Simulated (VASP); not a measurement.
**From an unnamed-code input to VASP: Ga₂SbP (ordered alloy on zincblende lattice)**

Unnamed-code input

```yaml
crystal:
  lattice:
    - [2.0502117289, 1.1836902936, 6.7118848972]
    - [-2.0502117289, 1.1836902936, 6.7118848972]
    - [0.0, -2.3673805872, 6.7118848972]
  atoms:
    - { symbol: P, position: [0.000310352, 0.000310352, 0.000310352] }
    - { symbol: Sb, position: [0.5004053678, 0.5004053678, 0.5004053678] }
    - { symbol: Ga, position: [0.631983014, 0.631983014, 0.631983014] }
    - { symbol: Ga, position: [0.1173012662, 0.1173012662, 0.1173012662] }
kpoints:
  mp_grid: { grid: [8, 8, 8] }
  band_path:
    path:
      - [0.0, 0.0, 0.0]
      - [0.5, 0.0, 0.0]
      - [0.5, 0.1874012787, -0.1874012787]
      - [0.8125987213, 0.5, 0.1874012787]
      - [0.5, 0.5, 0.5]
      - [0.3437006393, 0.0, -0.3437006393]
      - [0.6562993607, 0.3437006393, 0.0]
      - [0.5, 0.5, 0.0]
      - [0.6562993607, 0.6562993607, 0.1874012787]
      - [0.2, 0.2, 0.2]
    npoints: 1
hamiltonian:
  xc: pbesol
scf:
  occupations: { method: fermi_dirac, width: 0.02 }
  n_extra_bands: 5
output:
  forces: true
  stress: true
  eigenvalues: true
```

Task: Which VASP files do the same job?

Result: 

INCAR

```
NBANDS = 26
GGA = PS
LASPH = .TRUE.
IBRION = -1
SIGMA = 0.02
PREC = Accurate
ISMEAR = -1
LREAL = .FALSE.
ISIF = 2
NSW = 0
LCHARG = .FALSE.
EDIFF = 1E-7
LWAVE = .FALSE.
ENCUT = 520
NELM = 120
```

KPOINTS

```
KPOINTS created by Atomic Simulation Environment
0
Gamma
8 8 8
0 0 0
```

KPOINTS_OPT

```
special points
10
Reciprocal
0.0000000000 0.0000000000 0.0000000000 1
0.5000000000 0.0000000000 0.0000000000 1
0.5000000000 0.1874012787 -0.1874012787 1
0.8125987213 0.5000000000 0.1874012787 1
0.5000000000 0.5000000000 0.5000000000 1
0.3437006393 0.0000000000 -0.3437006393 1
0.6562993607 0.3437006393 0.0000000000 1
0.5000000000 0.5000000000 0.0000000000 1
0.6562993607 0.6562993607 0.1874012787 1
0.2000000000 0.2000000000 0.2000000000 1
```

POSCAR

```
P  Sb Ga
 1.0000000000000000
     2.0502117289315249    1.1836902936108049    6.7118848971852767
    -2.0502117289315249    1.1836902936108049    6.7118848971852767
     0.0000000000000000   -2.3673805871722262    6.7118848971939862
 P   Sb  Ga
   1   1   2
Cartesian
  0.0000000000000000  0.0000000000000153  0.0062491397877466
 -0.0000000000000001  0.0000000000247117 10.0759896922459440
  0.0000000000000001  0.0000000000312094 12.7253917398558940
  0.0000000000000000  0.0000000000057927  2.3619377905525272
```

VASP ran with the recommended PBE PAW datasets (36 valence electrons in the cell). Other inputs would serve too.

|  | unnamed code | VASP |
| --- | --- | --- |
| gap between bands v and c | -0.12 eV (bands overlap: a metal) | -0.13 eV (bands overlap: a metal) |
| least direct gap | 0.00 eV | 0.00 eV |
| pressure | -0.6 GPa | -0.5 GPa |
| largest force | 0.05 eV/Å | 0.07 eV/Å |

Datasets and cutoffs are each program's own. VASP's cell holds 36 valence electrons and the unnamed code's 46. The unnamed code's stress includes a Pulay correction; VASP's doesn't.

The PBEsol single point behind this (4 atoms in its input) took 5.4 min (wall time) on one MPI rank of Intel Xeon Platinum 8488C. The command was `mpirun -np 1 vasp_std`. The host was shared, so the time is rough.
